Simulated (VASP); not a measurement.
GaF: band structure with PBE

GaF:

```
CELL_PARAMETERS angstrom
0.00000 2.57696 2.57696
2.57696 0.00000 2.57696
2.57696 2.57696 0.00000
ATOMIC_POSITIONS crystal
Ga 0.25000 0.25000 0.25000
F 0.00000 0.00000 0.00000
```

The cell was built by a generator and needn't be a form met in nature.

| Item | Value |
| --- | --- |
| Program | VASP 6.6.1 |
| Task | band structure |
| Functional | PBE |
| Potentials or basis | VASP PAW PBE potentials, release 64 (Ga_d, F) |
| Cutoff | 520 eV |
| k mesh | 9 × 9 × 9 |
| Occupations | fermi-dirac, width 0.05 eV |
| Spin | no spin polarisation |
| Further INCAR settings | ALGO = Normal; EDIFF = 1e-06 |

The band gap on the k mesh is 1.01 eV, direct and the band gap along the path is 0.78 eV, direct.

Levels at the corners of the path, in eV from the valence-band top:
```tsv
point	band 6	band 7	band 8	band 9	band 10	band 11	band 12	band 13	band 14
Γ	-14.40	-5.58	-5.58	-5.58	-5.38	6.67	6.67	6.67	11.25
X	-14.36	-7.71	-6.25	-6.25	0.00	0.78	6.26	6.26	6.62
X	-14.36	-7.71	-6.25	-6.25	0.00	0.78	6.26	6.26	6.62
W	-14.32	-7.53	-6.50	-6.38	-0.01	2.13	4.04	4.96	9.97
W	-14.32	-7.53	-6.50	-6.38	-0.01	2.13	4.04	4.96	9.97
K	-14.32	-7.59	-6.61	-6.11	-0.15	1.73	4.04	6.37	8.51
K	-14.32	-7.59	-6.61	-6.11	-0.15	1.73	4.04	6.37	8.51
Γ	-14.40	-5.58	-5.58	-5.58	-5.38	6.67	6.67	6.67	11.25
Γ	-14.40	-5.58	-5.58	-5.58	-5.38	6.67	6.67	6.67	11.25
L	-14.35	-7.93	-5.82	-5.82	-1.63	1.69	6.54	6.54	10.77
L	-14.35	-7.93	-5.82	-5.82	-1.63	1.69	6.54	6.54	10.77
U	-14.32	-7.59	-6.61	-6.11	-0.15	1.73	4.04	6.37	8.51
U	-14.32	-7.59	-6.61	-6.11	-0.15	1.73	4.04	6.37	8.51
W	-14.32	-7.53	-6.50	-6.38	-0.01	2.13	4.04	4.96	9.97
W	-14.32	-7.53	-6.50	-6.38	-0.01	2.13	4.04	4.96	9.97
L	-14.35	-7.93	-5.82	-5.82	-1.63	1.69	6.54	6.54	10.77
L	-14.35	-7.93	-5.82	-5.82	-1.63	1.69	6.54	6.54	10.77
K	-14.32	-7.59	-6.61	-6.11	-0.15	1.73	4.04	6.37	8.51
U	-14.32	-7.59	-6.61	-6.11	-0.15	1.73	4.04	6.37	8.51
X	-14.36	-7.71	-6.25	-6.25	0.00	0.78	6.26	6.26	6.62
```

It took 16 s on 1 thread of Intel(R) Xeon(R) 6975P-C (Granite Rapids), on a shared host, peak memory 0.18 GiB.

Caveat: the log is that of the step along the path at fixed density, whose energy, stress, charges and moments have no meaning; the mesh misses the band edges, which the band path finds closer together.
